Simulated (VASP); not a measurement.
Data:

```
As
1.0
    6.81117    -1.80690     1.01049
    6.81117     1.80690     1.01049
    5.88817     0.00000     4.00093
As
2
Direct
  0.20046   0.20046   0.20046
  0.79954   0.79954   0.79954
```

Computed with RPBE GGA, VASP's PBE PAW potentials (set 64) (plane waves; VASP). Numerical set-up: 520 eV cut-off, 8×8×8 Γ-centred mesh, Gaussian smearing of 0.050 eV, potentials As.

### Question
The ions and cell shape at fixed volume are relaxed. What does this cell relax into?

### Answer

```
As
1.0
    6.69950    -1.82301     0.96629
    6.69950     1.82301     0.96629
    5.76828     0.00000     3.98339
As
2
Direct
  0.20142   0.20142   0.20142
  0.79858   0.79858   0.79858
```
Space group R-3m (166), at a tolerance of 0.03 Å.

### Question
How much energy does the relaxation gain?

### Answer
The energy (σ→0) changes by -3.6 meV/atom, in 5 ionic steps.

The cell has the symmetry of A7 (grey) arsenic, but its layers stand much farther apart than in the real crystal: the volume is 38.5 Å³/atom. RPBE lacks the dispersion attraction that helps to hold the layers together, so this is closer to a stack of separate layers than to bulk grey arsenic. The cell is one point of a volume scan, at 0.97 of a reference volume that is itself expanded in this way. Symmetry was kept, so distortions that lower it aren't found.
